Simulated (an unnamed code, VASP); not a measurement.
**One calculation of MoSeS, two programs**

INCAR

```
PREC     = Accurate       # precision mode
ENCUT    = 520            # plane-wave cutoff, eV
EDIFF    = 1E-7           # SCF threshold, eV
ISMEAR   = 0              # smearing method
SIGMA    = 0.04           # smearing width, eV
LREAL    = F              # projectors in reciprocal space
LASPH    = T              # aspherical terms in the spheres
NELM     = 100            # most SCF steps
ALGO     = Normal         # electronic algorithm
ISIF     = 2              # what is computed and relaxed
LWAVE    = F              # write WAVECAR
LCHARG   = T              # write CHGCAR
LDIPOL   = T            
IDIPOL   = 3            
DIPOL    = 0.5 0.5 0.619
GGA      = PS             # functional
IVDW     = 13             # dispersion correction
LELF     = T              # ELF
LVHAR    = T            
LVACPOTAV= T            
NBANDS   = 20             # bands
```

Contents of KPOINTS:

```
regular mesh
0
Gamma
  12 12 1
```

Contents of POSCAR:

```
MoSeS
1.0
    3.2356011325      0.0000000000      0.0000000000
   -1.6178005663      2.8021127773      0.0000000000
    0.0000000000      0.0000000000     24.5200000000
S Mo Se
1 1 1
Direct
    0.3333333333      0.6666666667      0.5553040882
    0.0000000000      0.0000000000      0.6166647687
    0.3333333333      0.6666666667      0.6853478731
```

Input for the unnamed code:

```yaml
crystal:
  lattice:
    - [3.2356011325, 0.0, 0.0]
    - [-1.6178005663, 2.8021127773, 0.0]
    - [0.0, 0.0, 24.52]
  atoms:
    - { symbol: S, position: [0.3333333333, 0.6666666667, 0.5553040882] }
    - { symbol: Mo, position: [0.0, 0.0, 0.6166647687] }
    - { symbol: Se, position: [0.3333333333, 0.6666666667, 0.6853478731] }
basis:
  ecutwfc: 420
kpoints:
  mp_grid: { grid: [12, 12, 1] }
hamiltonian:
  xc: pbesol
  dispersion: d4
  pseudopotentials: { kind: paw, paw: { folder: soft_1 } }
scf:
  occupations: { method: gaussian, width: 0.04 }
  n_extra_bands: 7
  max_iter: 160
output:
  forces: true
  eigenvalues: true
efield:
  axis: 3
  dipole_correction: true
```

Alike in both runs: task single point; functional PBEsol; dispersion D4; k mesh 12 × 12 × 1; occupations gaussian, width 0.04 eV; no spin polarisation.

|  | VASP | unnamed code |
| --- | --- | --- |
| version | VASP 6.6.1 | unnamed code |
| potentials or method | VASP PAW PBE potentials, release 64 (S, Mo_sv, Se) | scalar-relativistic, plane waves, PAW |
| plane-wave cutoff (eV) | 520 | 420 |
| valence electrons in the cell | 26 | 36 |

```tsv
	VASP	unnamed code	unnamed code less VASP
gap on the k mesh at the Fermi level (eV)	1.50	1.49	-0.008
least direct gap on the mesh (eV)	1.58	1.58	-0.002
rms of the force components (eV/Å)	0.044	0.051	+0.0072
```

Atom by atom the forces differ by 0.020 eV/Å (rms over components). The two sets of potentials don't hold the same shells in valence. The unnamed code warned: «pseudo_functional_mismatch».

Caveats: the PAW data sets were made with another functional, which shifts forces and pressure a little (VASP). Expect the measured gap to be larger: semilocal functionals such as PBEsol lack the derivative discontinuity.

How long it took:

|  | unnamed code | VASP |
| --- | --- | --- |
| wall time | 2.8 s | not given |
| run on | 2 threads | 1 core |
| processor | AMD EPYC 9R45 (Zen 5) | Intel Xeon 6975P-C (Granite Rapids) |
| launch command | `dft run input.yaml --threads 2 --pin off --max-ram 5120MiB --backend cpu --events-out ev --progress --plain --runs-dir out` | `mpirun -np 1 vasp_std > vasp.out` |

Each time is that of a single run on a host shared with other jobs, which can slow it. A time includes anything else that the run computed. The unnamed code was a development build.
